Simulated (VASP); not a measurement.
All values below come from vdW-DF2, VASP's PBE PAW potentials (set 64) (plane waves; VASP).

VASP input:

POSCAR:
```
ZrS2
1
    1.8513761638    -3.2066776035     0.0000000000
    1.8513761638     3.2066776035     0.0000000000
    0.0000000000     0.0000000000     5.9055438743
Zr S
1 2
Direct
  0.0000000000   0.0000000000   0.0000000000
  0.3333330000   0.6666670000   0.2406077011
  0.6666670000   0.3333330000   0.7593922989
```

KPOINTS:
```
Automatic mesh
0
Gamma
7 7 4
0 0 0
```

**INCAR**
```
SYSTEM = ZrS2
PREC = Accurate
ENCUT = 520
EDIFF = 1E-7
NELM = 100
ALGO = Normal
LREAL = .FALSE.
LASPH = .TRUE.
ISMEAR = 0
SIGMA = 0.05
GGA = ML
ZAB_VDW = -1.8867
LUSE_VDW = .TRUE.
AGGAC = 0.0
LMAXMIX = 4
LWAVE = .FALSE.
LCHARG = .FALSE.
ISIF = 4
IBRION = 2
NSW = 30
EDIFFG = -0.01
```

POTCAR, in this order: Zr_sv S (PBE.64 set). Program: vasp_std.

The run wrote:

File OUTCAR:
```
 ion  position               nearest neighbor table
   1  0.000  0.000  0.000-   2 2.57   3 2.57   3 2.57   2 2.57   3 2.57   2 2.57
   2  0.333  0.667  0.241-   1 2.57   1 2.57   1 2.57
   3  0.667  0.333  0.759-   1 2.57   1 2.57   1 2.57
  LATTYP: Found a hexagonal cell.
 ALAT       =     3.7027523483
 C/A-ratio  =     1.5949065233
 Subroutine PRICEL returns:
 Original cell was already a primitive cell.
 Subroutine GETGRP returns: Found 12 space group operations
The static configuration has the point symmetry D_3d.
The dynamic configuration has the point symmetry D_3d.
 Subroutine INISYM returns: Found 12 space group operations
 Subroutine IBZKPT returns following result:
 Found     28 irreducible k-points:

 Following reciprocal coordinates:
            Coordinates               Weight
  0.000000  0.000000  0.000000      1.000000
  0.142857  0.000000  0.000000      6.000000
  0.285714  0.000000  0.000000      6.000000
  0.428571  0.000000  0.000000      6.000000
  0.142857  0.142857  0.000000      6.000000
  0.285714  0.142857  0.000000     12.000000
  0.428571  0.142857  0.000000      6.000000
...
```

**OSZICAR**
```
       N       E                     dE             d eps       ncg     rms          rms(c)
DAV:   1     0.184736051545E+03    0.18474E+03   -0.12209E+04   896   0.138E+03
DAV:   2    -0.765412612217E+01   -0.19239E+03   -0.19046E+03  1192   0.315E+02
DAV:   3    -0.174386459065E+02   -0.97845E+01   -0.97701E+01  1640   0.676E+01
DAV:   4    -0.175812707924E+02   -0.14262E+00   -0.14260E+00  1256   0.819E+00
DAV:   5    -0.175869183410E+02   -0.56475E-02   -0.56475E-02  1480   0.110E+00    0.155E+01
DAV:   6    -0.148062311181E+02    0.27807E+01   -0.12337E+01  1024   0.186E+01    0.803E+00
DAV:   7    -0.148027502336E+02    0.34809E-02   -0.70087E-01  1392   0.514E+00    0.454E+00
DAV:   8    -0.148204819211E+02   -0.17732E-01   -0.11893E-01  1200   0.254E+00    0.721E-01
DAV:   9    -0.148219258095E+02   -0.14439E-02   -0.18872E-02  1312   0.859E-01    0.531E-01
DAV:  10    -0.148222922548E+02   -0.36645E-03   -0.16999E-03  1296   0.313E-01    0.201E-01
DAV:  11    -0.148223683115E+02   -0.76057E-04   -0.18236E-04  1232   0.112E-01    0.760E-02
DAV:  12    -0.148224085623E+02   -0.40251E-04   -0.65248E-05  1264   0.792E-02    0.222E-02
DAV:  13    -0.148224094331E+02   -0.87076E-06   -0.25658E-06  1296   0.131E-02    0.774E-03
DAV:  14    -0.148224096081E+02   -0.17497E-06   -0.11814E-06  1168   0.807E-03    0.349E-03
DAV:  15    -0.148224095662E+02    0.41897E-07   -0.57872E-08   888   0.193E-03
   1 F= -.14822410E+02 E0= -.14822410E+02  d E =-.148224E+02
       N       E                     dE             d eps       ncg     rms          rms(c)
DAV:   1    -0.148542882637E+02   -0.31879E-01   -0.31594E+00   896   0.972E+00    0.110E+00
DAV:   2    -0.148587093504E+02   -0.44211E-02   -0.13120E-01  1016   0.227E+00    0.505E-01
DAV:   3    -0.148577537979E+02    0.95555E-03   -0.42639E-03  1416   0.420E-01    0.316E-01
DAV:   4    -0.148574802999E+02    0.27350E-03   -0.22524E-03  1040   0.291E-01    0.761E-02
DAV:   5    -0.148574738964E+02    0.64035E-05   -0.20211E-04  1160   0.923E-02    0.505E-02
DAV:   6    -0.148574719388E+02    0.19576E-05   -0.39017E-05  1072   0.411E-02    0.219E-02
DAV:   7    -0.148574708252E+02    0.11136E-05   -0.99010E-06  1152   0.191E-02    0.682E-03
DAV:   8    -0.148574708120E+02    0.13212E-07   -0.24353E-07  1096   0.402E-03
   2 F= -.14857471E+02 E0= -.14857471E+02  d E =-.350612E-01
       N       E                     dE             d eps       ncg     rms          rms(c)
DAV:   1    -0.148643580926E+02   -0.68873E-02   -0.28392E+00   896   0.922E+00    0.104E+00
DAV:   2    -0.148686698952E+02   -0.43118E-02   -0.11940E-01  1000   0.215E+00    0.468E-01
DAV:   3    -0.148678770001E+02    0.79290E-03   -0.37153E-03  1424   0.395E-01    0.287E-01
DAV:   4    -0.148676167519E+02    0.26025E-03   -0.21188E-03  1064   0.282E-01    0.697E-02
DAV:   5    -0.148676121173E+02    0.46346E-05   -0.19468E-04  1160   0.903E-02    0.460E-02
DAV:   6    -0.148676102726E+02    0.18448E-05   -0.39615E-05  1040   0.406E-02    0.215E-02
DAV:   7    -0.148676092910E+02    0.98157E-06   -0.92495E-06  1128   0.192E-02    0.611E-03
DAV:   8    -0.148676092947E+02   -0.36498E-08   -0.25765E-07  1096   0.431E-03
   3 F= -.14867609E+02 E0= -.14867609E+02  d E =-.451997E-01
       N       E                     dE             d eps       ncg     rms          rms(c)
DAV:   1    -0.148676214725E+02   -0.12181E-04   -0.49154E-03   896   0.384E-01    0.484E-02
DAV:   2    -0.148676300639E+02   -0.85915E-05   -0.21197E-04  1016   0.903E-02    0.208E-02
DAV:   3    -0.148676287856E+02    0.12784E-05   -0.58647E-06  1432   0.160E-02    0.124E-02
DAV:   4    -0.148676286742E+02    0.11141E-06   -0.47796E-06  1040   0.131E-02    0.284E-03
DAV:   5    -0.148676286637E+02    0.10472E-07   -0.44060E-07  1008   0.430E-03
   4 F= -.14867629E+02 E0= -.14867629E+02  d E =-.452191E-01
       N       E                     dE             d eps       ncg     rms          rms(c)
DAV:   1    -0.148803251512E+02   -0.12696E-01   -0.60655E-01   896   0.625E+00    0.615E-01
DAV:   2    -0.148721630097E+02    0.81621E-02   -0.35735E-02  1032   0.124E+00    0.323E-01
DAV:   3    -0.148708582065E+02    0.13048E-02   -0.33217E-03  1216   0.382E-01    0.135E-01
DAV:   4    -0.148705201447E+02    0.33806E-03   -0.87053E-04  1248   0.219E-01    0.491E-02
DAV:   5    -0.148705070298E+02    0.13115E-04   -0.12319E-04  1192   0.750E-02    0.185E-02
DAV:   6    -0.148705062857E+02    0.74411E-06   -0.15599E-05  1184   0.252E-02    0.890E-03
DAV:   7    -0.148705068634E+02   -0.57777E-06   -0.35811E-06  1152   0.139E-02    0.400E-03
DAV:   8    -0.148705069238E+02   -0.60414E-07   -0.19545E-07   848   0.420E-03
   5 F= -.14870507E+02 E0= -.14870507E+02  d E =-.287826E-02
       N       E                     dE             d eps       ncg     rms          rms(c)
DAV:   1    -0.148736227852E+02   -0.31159E-02   -0.17023E-01   896   0.331E+00    0.327E-01
DAV:   2    -0.148713418318E+02    0.22810E-02   -0.99862E-03  1016   0.654E-01    0.171E-01
DAV:   3    -0.148709776037E+02    0.36423E-03   -0.94097E-04  1240   0.201E-01    0.717E-02
DAV:   4    -0.148708829972E+02    0.94607E-04   -0.24476E-04  1232   0.116E-01    0.258E-02
DAV:   5    -0.148708793387E+02    0.36586E-05   -0.34927E-05  1192   0.395E-02    0.990E-03
DAV:   6    -0.148708790681E+02    0.27056E-06   -0.44602E-06  1168   0.136E-02    0.470E-03
DAV:   7    -0.148708791988E+02   -0.13069E-06   -0.10221E-06  1152   0.742E-03    0.216E-03
DAV:   8    -0.148708792142E+02   -0.15419E-07   -0.53253E-08   544   0.223E-03
   6 F= -.14870879E+02 E0= -.14870879E+02  d E =-.325055E-02
```

**OUTCAR**
```
------------------------ aborting loop because EDIFF is reached ----------------------------------------
  FORCE on cell =-STRESS in cart. coord.  units (eV):
  Direction    XX          YY          ZZ          XY          YZ          ZX
  --------------------------------------------------------------------------------------
  Total        0.9498385      0.9498385      0.9552774     -0.0000000     -0.0000000     -0.0000000
  in kB       21.7030363     21.7030367     21.8273102     -0.0000000     -0.0000000     -0.0000000
  external PRESSURE =      21.7444610 kB  Pullay stress =       0.0000000 kB
  volume of cell :       70.12
      direct lattice vectors                 reciprocal lattice vectors
     1.869760923 -3.238520947  0.000000000     0.267413868 -0.154391467  0.000000000
     1.869760923  3.238520947 -0.000000000     0.267413868  0.154391467  0.000000000
    -0.000000000  0.000000000  5.789980185     0.000000000  0.000000000  0.172712163
 POSITION                                       TOTAL-FORCE (eV/Angst)
 -----------------------------------------------------------------------------------
      0.00000     -0.00000      0.00000         0.000000     -0.000000      0.000000
      1.86976      1.07951      1.45731        -0.000000     -0.000000      0.003204
      1.86976     -1.07951      4.33267         0.000000      0.000000     -0.003204
 -----------------------------------------------------------------------------------
    total drift:                                0.000000     -0.000000      0.000000
  FREE ENERGIE OF THE ION-ELECTRON SYSTEM (eV)
  ---------------------------------------------------
  free  energy   TOTEN  =       -14.8708792142 eV

  energy  without entropy=      -14.8708792142  energy(sigma->0) =      -14.87087921

 reached required accuracy - stopping structural energy minimisation
```
(Selected blocks of OUTCAR.)

File CONTCAR:
```
ZrS2
   1.00000000000000
     1.8697609228661116   -3.2385209467061897    0.0000000000000000
     1.8697609228661116    3.2385209467061897   -0.0000000000000000
    -0.0000000000000000    0.0000000000000000    5.7899801854104229
  Zr              S
     1     2
Direct
     0.0000000000000000    0.0000000000000000    0.0000000000000000
     0.3333330000000032    0.6666669999999968    0.2516945439561619
     0.6666669999999968    0.3333330000000032    0.7483054560438382
```

The compound is ZrS2 in the 1T layered structure. This cell is one point of a volume scan, at 0.94 of the reference volume. Symmetry was kept, so distortions that lower it aren't found.
